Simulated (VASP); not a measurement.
# NiIrO2 (a cell with a defect) in VASP: single point with PBE+U

Aim: the single point of NiIrO2 (a cell with a defect) with PBE+U.

Program: VASP 6.6.1. These are calculated values, not measurements. Logs are shortened: lines on timing, memory, paths and dates and some standing lists are left out, and cuts for length are marked.

## (1) The crystal as given

The cell holds a defect, 4 atoms: a = 3.559 Å, b = 3.528 Å, c = 3.565 Å, α = 91.02°, β = 89.81°, γ = 89.22°.

The cell was built by a generator and needn't be a form met in nature.

## (2) Single point, PBE+U, collinear spin, twin_end start

Input file INCAR:

```
SYSTEM = NiIrO2
ALGO = Normal
EDIFF = 1E-7
ENCUT = 520
GGA = PE
ISIF = 2
ISMEAR = -1
ISPIN = 2
LASPH = .TRUE.
LCHARG = .TRUE.
LDAU = .TRUE.
LDAUJ = 0 0 0
LDAUL = 2 -1 -1
LDAUPRINT = 1
LDAUTYPE = 2
LDAUU = 1.32 0 0
LELF = .TRUE.
LMAXMIX = 4
LORBIT = 11
LREAL = .FALSE.
LVHAR = .TRUE.
LWAVE = .FALSE.
MAGMOM = 0.96 0 0.01 0.04
NBANDS = 28
NELM = 150
PREC = Accurate
SIGMA = 0.1
```

Input file KPOINTS:

```
k-points
0
G
  5 5 5
  0 0 0
```

Input file POSCAR:

```
NiIrO2
1.0
    3.5589930000      0.0240870000      0.0060970000
    0.0240870000      3.5273010000     -0.0315270000
    0.0060970000     -0.0315270000      3.5651980000
Ni Ir O
1 1 2
Direct
    0.5168030000      0.4975010000      0.5177930000
    0.9933620000      0.9890010000      0.0178270000
    0.9925490000      0.4993870000      0.0104570000
    0.0074750000      0.9894920000      0.5176300000
```

Potentials or basis: VASP PAW PBE potentials, release 64 (Ni, Ir, O).

Run with:

```
$ cat potpaw_PBE.64/Ni/POTCAR potpaw_PBE.64/Ir/POTCAR potpaw_PBE.64/O/POTCAR > POTCAR
$ mpirun -np 1 vasp_std > vasp.out
```

OUTCAR:

```text
SYSTEM = NiIrO2
   EDIFF = 1E-7
   ENCUT = 520
   GGA = PE
   ISIF = 2
   ISMEAR = -1
   ISPIN = 2
   LASPH = .TRUE.
   LORBIT = 11
   LREAL = .FALSE.
   NELM = 150
   PREC = Accurate

 ion  position               nearest neighbor table
   1  0.517  0.498  0.518-   3 2.44   3 2.47   4 2.48   4 2.49   4 2.49   2 3.01   2 3.01   2 3.04
                             2 3.05   2 3.07   2 3.11   2 3.14   2 3.17
   2  0.993  0.989  0.018-   3 1.73   4 1.78   4 1.78   3 1.80   1 3.01   1 3.01   1 3.04   1 3.05
                             1 3.07   1 3.11   1 3.14   1 3.17
   3  0.993  0.499  0.010-   2 1.73   2 1.80   1 2.44   1 2.47
   4  0.007  0.989  0.518-   2 1.78   2 1.78   1 2.48   1 2.49   1 2.49

  LATTYP: Found a triclinic cell.
 ALAT       =     3.5590797309
 B/A-ratio  =     1.4178366320
 C/A-ratio  =     1.7079019456
 COS(alpha) =     0.0002720139
 COS(beta)  =     0.5756601718
 COS(gamma) =     0.7076761151

  Lattice vectors:

 A1 = (   3.5589930000,   0.0240870000,   0.0060970000)
 A2 = (   3.5650900000,  -0.0074400000,   3.5712950000)
 A3 = (   3.5288090000,  -3.4716870000,  -3.5275740000)

Analysis of symmetry for initial positions (statically):
=====================================================================
 Subroutine PRICEL returns:
 Original cell was already a primitive cell.

 Routine SETGRP: Setting up the symmetry group for a
 triclinic supercell.

 Subroutine GETGRP returns: Found  1 space group operations
 (whereof  1 operations were pure point group operations)
 out of a pool of  2 trial point group operations.

The static configuration has the point symmetry C_1 .

Analysis of symmetry for dynamics (positions and initial velocities):
=====================================================================
 Subroutine PRICEL returns:
 Original cell was already a primitive cell.

 Routine SETGRP: Setting up the symmetry group for a
 triclinic supercell.

 Subroutine GETGRP returns: Found  1 space group operations
 (whereof  1 operations were pure point group operations)
 out of a pool of  2 trial point group operations.

The dynamic configuration has the point symmetry C_1 .

Analysis of structural, dynamic, and magnetic symmetry:
=====================================================================
 Subroutine PRICEL returns:
 Original cell was already a primitive cell.

 Routine SETGRP: Setting up the symmetry group for a
 triclinic supercell.

 Subroutine GETGRP returns: Found  1 space group operations
 (whereof  1 operations were pure point group operations)
 out of a pool of  2 trial point group operations.

The overall configuration has the point symmetry C_1 .

 Subroutine INISYM returns: Found  1 space group operations
 (whereof  1 operations are pure point group operations),
 and found     1 'primitive' translations

----------------------------------------------------------------------------------------

                                     Primitive cell

  volume of cell :      44.7505

  direct lattice vectors                    reciprocal lattice vectors
     3.558993000  0.024087000  0.006097000     0.280992224 -0.001923268 -0.000497544
     0.024087000  3.527301000 -0.031527000    -0.001923268  0.283538456  0.002510616
     0.006097000 -0.031527000  3.565198000    -0.000497544  0.002510616  0.280512383

  length of vectors
     3.559079731  3.527524129  3.565342607     0.280999247  0.283556093  0.280524059

  position of ions in fractional coordinates (direct lattice)
     0.516803000  0.497501000  0.517793000
[... 87 lines left out ...]
   NFREE  =      0    steps in history (QN), initial steepest desc. (CG)
   ISIF   =      2    stress and relaxation
   ISYM   =      2    0-nonsym 1-usesym 2-fastsym
   POTIM  = 0.5000    time-step for ionic-motion
   TEBEG  =    0.0;   TEEND  =   0.0 temperature during run
   PSTRESS=    0.0 pullay stress
   NELECT =      31.0000    total number of electrons
   NUPDOWN=      -1.0000    fix difference up-down
   EMIN   =  10.00;   EMAX   =-10.00  energy-range for DOS
   EFERMI =   0.00;   METHOD = LEGACY
   ISMEAR =    -1;   SIGMA  =   0.10  broadening in eV -4-tet -1-fermi 0-gaus
   EFERMI_NEDOS =   21; number of points for ismear=-14 and -15
   IALGO  =     38    algorithm
   IMIX   =      4    mixing-type and parameters
     AMIX     =   0.40;   BMIX     =  1.00
     AMIX_MAG =   1.60;   BMIX_MAG =  1.00
  volume/ion in A,a.u.               =      11.19        75.50
  Fermi-wavevector in a.u.,A,eV,Ry     =   1.448537  2.737338 28.548547  2.098259
  Thomas-Fermi vector in A             =   2.566366
   LORBIT       =     11    0 simple, 1 ext, 2 COOP (PROOUT), +10 PAW based schemes
 LDA+U is selected, type is set to LDAUTYPE =  2
   angular momentum for each species LDAUL =     2   -1   -1
   U (eV)           for each species LDAUU =   1.3  0.0  0.0
   J (eV)           for each species LDAUJ =   0.0  0.0  0.0
   GGA     = PE    functional components
   LHFCALC =     F    Hartree Fock is set to
   AEXX    =    0.0000 exact exchange contribution
   IVDW    =     0    specifies the selected vdW correction
   LEPSILON=     F    determine dielectric tensor
   LRPA    =     F    only Hartree local field effects (RPA)
 spin polarized calculation
  energy-cutoff  :      520.00
  volume of cell :       44.75
 maximum number of plane-waves:      1223
   NGX = 13   NGY = 13   NGZ = 13

atom =   1  type =  1  l = 2

 onsite density matrix

spin component  1

  0.9618  0.0001 -0.0003  0.0006  0.0001
  0.0001  0.9313 -0.0006 -0.0004  0.0011
 -0.0003 -0.0006  0.9279 -0.0002 -0.0019
  0.0006 -0.0004 -0.0002  0.9625 -0.0002
  0.0001  0.0011 -0.0019 -0.0002  0.9283

spin component  2

  0.6352 -0.0010 -0.0024 -0.0068 -0.0102
 -0.0010  0.8965 -0.0020  0.0130  0.0019
 -0.0024 -0.0020  0.8862  0.0085 -0.0170
 -0.0068  0.0130  0.0085  0.5837 -0.0019
 -0.0102  0.0019 -0.0170 -0.0019  0.9006

 occupancies and eigenvectors

  o =  0.5821  v =  0.0000  0.0000  0.0000  0.0000  0.0000  0.1269 -0.0407 -0.0264  0.9907  0.0087      0.0000  0.0000  0.0000  0.0000  0.0000  0.0000  0.0000  0.0000  0.0000  0.0000
  o =  0.6356  v =  0.0000  0.0000  0.0000  0.0000  0.0000  0.9910  0.0100  0.0164 -0.1264  0.0383      0.0000  0.0000  0.0000  0.0000  0.0000  0.0000  0.0000  0.0000  0.0000  0.0000
  o =  0.8753  v =  0.0000  0.0000  0.0000  0.0000  0.0000 -0.0324  0.0132  0.8352  0.0221  0.5484      0.0000  0.0000  0.0000  0.0000  0.0000  0.0000  0.0000  0.0000  0.0000  0.0000
  o =  0.8966  v =  0.0000  0.0000  0.0000  0.0000  0.0000 -0.0003  0.9868  0.0735  0.0437 -0.1375      0.0000  0.0000  0.0000  0.0000  0.0000  0.0000  0.0000  0.0000  0.0000  0.0000
  o =  0.9125  v =  0.0000  0.0000  0.0000  0.0000  0.0000  0.0260 -0.1558  0.5441  0.0121 -0.8239      0.0000  0.0000  0.0000  0.0000  0.0000  0.0000  0.0000  0.0000  0.0000  0.0000
  o =  0.9262  v =  0.0037 -0.0530  0.7330  0.0085  0.6781  0.0000  0.0000  0.0000  0.0000  0.0000      0.0000  0.0000  0.0000  0.0000  0.0000  0.0000  0.0000  0.0000  0.0000  0.0000
  o =  0.9293  v =  0.0058  0.5246  0.5982  0.0065 -0.6057  0.0000  0.0000  0.0000  0.0000  0.0000      0.0000  0.0000  0.0000  0.0000  0.0000  0.0000  0.0000  0.0000  0.0000  0.0000
  o =  0.9320  v = -0.0076  0.8496 -0.3237  0.0126  0.4162  0.0000  0.0000  0.0000  0.0000  0.0000      0.0000  0.0000  0.0000  0.0000  0.0000  0.0000  0.0000  0.0000  0.0000  0.0000
  o =  0.9615  v = -0.8604 -0.0101  0.0043  0.5095 -0.0072  0.0000  0.0000  0.0000  0.0000  0.0000      0.0000  0.0000  0.0000  0.0000  0.0000  0.0000  0.0000  0.0000  0.0000  0.0000
  o =  0.9629  v = -0.5096  0.0099  0.0096 -0.8603  0.0039  0.0000  0.0000  0.0000  0.0000  0.0000      0.0000  0.0000  0.0000  0.0000  0.0000  0.0000  0.0000  0.0000  0.0000  0.0000

 number of electron      30.9999999 magnetization       0.8966581

 Free energy of the ion-electron system (eV)
  ---------------------------------------------------
  ext. energy  EPLUGINS =         0.00000000
  ---------------------------------------------------
  free energy    TOTEN  =       -21.08071261 eV

  energy without entropy =      -20.91481907  energy(sigma->0) =      -20.99776584

 E-fermi :   7.7434     XC(G=0): -12.0577

 val. band max:        7.7431353104   @ k =   0.2000   0.2000   0.0000
 cond. band min:       7.7445620428   @ k =   0.4000  -0.4000   0.2000
 fundamental gap:      0.0014267323
 Fermi energy:         7.7433932483

 spin component 1

 k-point     1 :       0.0000    0.0000    0.0000
  band No.  band energies     occupation
      1     -15.3470      1.00000
      2     -14.3563      1.00000
      3       0.4720      1.00000
      4       0.6132      1.00000
      5       0.9762      1.00000
      6       1.9252      1.00000
[... 1433 lines left out ...]
     26      22.7815      0.00000
     27      25.5940      0.00000

 [... further k-points ...]

 [bands above 27 left out]

------------------------ aborting loop because EDIFF is reached ----------------------------------------

  FORCE on cell =-STRESS in cart. coord.  units (eV):
  Direction    XX          YY          ZZ          XY          YZ          ZX
  --------------------------------------------------------------------------------------
  -------------------------------------------------------------------------------------
  Total        1.1291755     22.2124823     20.6439801      0.3409149     -0.3086908      0.0756979
  in kB       40.4272752    795.2618149    739.1055588     12.2055965    -11.0518957      2.7101703
  external PRESSURE =     524.9315496 kB  Pullay stress =       0.0000000 kB

 VOLUME and BASIS-vectors are now :
 -----------------------------------------------------------------------------
  energy-cutoff  :      520.00
  volume of cell :       44.75
      direct lattice vectors                 reciprocal lattice vectors
     3.558993000  0.024087000  0.006097000     0.280992224 -0.001923268 -0.000497544
     0.024087000  3.527301000 -0.031527000    -0.001923268  0.283538456  0.002510616
     0.006097000 -0.031527000  3.565198000    -0.000497544  0.002510616  0.280512383

 POSITION                                       TOTAL-FORCE (eV/Angst)
 -----------------------------------------------------------------------------------
      1.85444      1.75096      1.83350        -0.118339     -0.012490      0.031034
      3.55930      3.51187      0.03843         0.081485      3.135266     -0.052704
      3.54457      1.78507      0.02759        -0.096584     -3.073662      0.008592
      0.05359      3.47410      1.81430         0.133438     -0.049114      0.013078
 -----------------------------------------------------------------------------------
    total drift:                                0.000016     -0.000430      0.000211

  FREE ENERGIE OF THE ION-ELECTRON SYSTEM (eV)
  ---------------------------------------------------
  free  energy   TOTEN  =       -21.0807126137 eV

  energy  without entropy=      -20.9148190675  energy(sigma->0) =      -20.99776584

 total charge

# of ion       s       p       d       tot
------------------------------------------
    1        0.175   0.148   8.590   8.913
    2        0.848   1.120   7.313   9.281
    3        1.577   3.557   0.000   5.134
    4        1.574   3.547   0.000   5.120
--------------------------------------------------
tot          4.174   8.372  15.903  28.449

 magnetization (x)

# of ion       s       p       d       tot
------------------------------------------
    1        0.003   0.001   0.810   0.814
    2        0.003  -0.003   0.011   0.011
    3        0.001   0.036   0.000   0.037
    4        0.001   0.039   0.000   0.040
--------------------------------------------------
tot          0.008   0.073   0.821   0.901
```

Run time: 4.8 min. Hardware: 1 thread of Intel Xeon Platinum 8488C (Sapphire Rapids), shared host; peak memory 0.26 GiB.

Results:

```
Free energy                                           : -21.0807 eV
Pressure                                              : 52.5 GPa
Largest force                                         : 3.137 eV/Å
Band gap on the k mesh                                : none (metal or under the smearing width)
Net moment                                            : 0.90 μB per cell
Site moments                                          : Ni +0.81; Ir +0.01; O +0.04 μB
Valence electrons inside the program's atomic spheres : Ni 8.91; Ir 9.28; O 5.13, 5.12
```

Forces on the atoms (eV/Å):
```
Ni  -0.118 -0.012  0.031
Ir   0.081  3.135 -0.053
O   -0.097 -3.074  0.009
O    0.133 -0.049  0.013
```

Eigenvalues of the final occupation matrices:
```
    site  spin  trace               eigenvalues
site 1 d     1   4.71  0.93 0.93 0.93 0.96 0.96
site 1 d     2   3.90  0.58 0.64 0.88 0.90 0.91
```

Caveat: the pressure on the cell as given is tens of GPa.
